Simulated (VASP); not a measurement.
Runs of VASP 6.6.1 on HfGe. Symmetry: P4/mmm, No. 123, tetragonal system. Conventional cell: a = 3.220 Å, b = 3.220 Å, c = 4.108 Å, α = 90.00°, β = 90.00°, γ = 90.00°. Hf (site symmetry 4/mmm) is surrounded by 4 Ge at 2.28 Å. Around Ge (site symmetry 4/mmm) lie 4 Hf at 2.28 Å. The cell was built by a generator and needn't be a form met in nature.

```tsv
task	level	potentials or basis	cell	cutoff (eV)	smearing	gap on the mesh (eV)	pressure (GPa)	relaxed volume (Å³/atom)
relaxation of cell and atoms	PBE	VASP PAW PBE potentials, release 64 (Hf_pv, Ge_d)	relaxed	900	fermi-dirac 0.05 eV	none	0.0	22.36
relaxation of the atoms	RPBE	VASP PAW PBE potentials, release 64 (Hf_pv, Ge_d)	atoms relaxed	520	gaussian 0.05 eV	none	64.2	-
relaxation of cell and atoms	PBE	VASP PAW PBE potentials, release 64 (Hf, Ge)	relaxed	900	fermi-dirac 0.05 eV	none	0.0	22.29
relaxation of cell and atoms	PBE	VASP PAW PBE potentials, release 64 (Hf_pv, Ge_d)	relaxed	600	gaussian 0.05 eV	none	0.0	(a)
relaxation of cell and atoms	PBE	VASP PAW PBE potentials, release 64 (Hf_pv, Ge_h)	relaxed	900	fermi-dirac 0.05 eV	none	0.0	22.36
```

Alike in all rows: no spin polarisation; k mesh 8 × 8 × 7.

Problem. Estimate the missing entries.

Solution. (a) 22.33.

Caveats: the pressure on the cell as given is tens of GPa (some runs); the PAW data sets were made with another functional, which shifts forces and pressure a little (some runs).

A k mesh can miss the band edges, and the runs leave out spin-orbit coupling on Ge, Hf.

A gap of «none» marks a metal or a gap under the smearing width.

Not every run made on this cell is shown here.

Wall times with 2 atoms in the input: RPBE relaxation, 24 s; PBE cell relaxation (4 runs), 3.8 to 19 min each. They ran on one MPI rank of Intel Xeon 6975P-C (Granite Rapids) or Intel Xeon Platinum 8559C (Emerald Rapids). Launch command: `mpirun -np 1 vasp_std > vasp.out`. This isn't a like-for-like benchmark. The hosts were shared, so the times are rough.
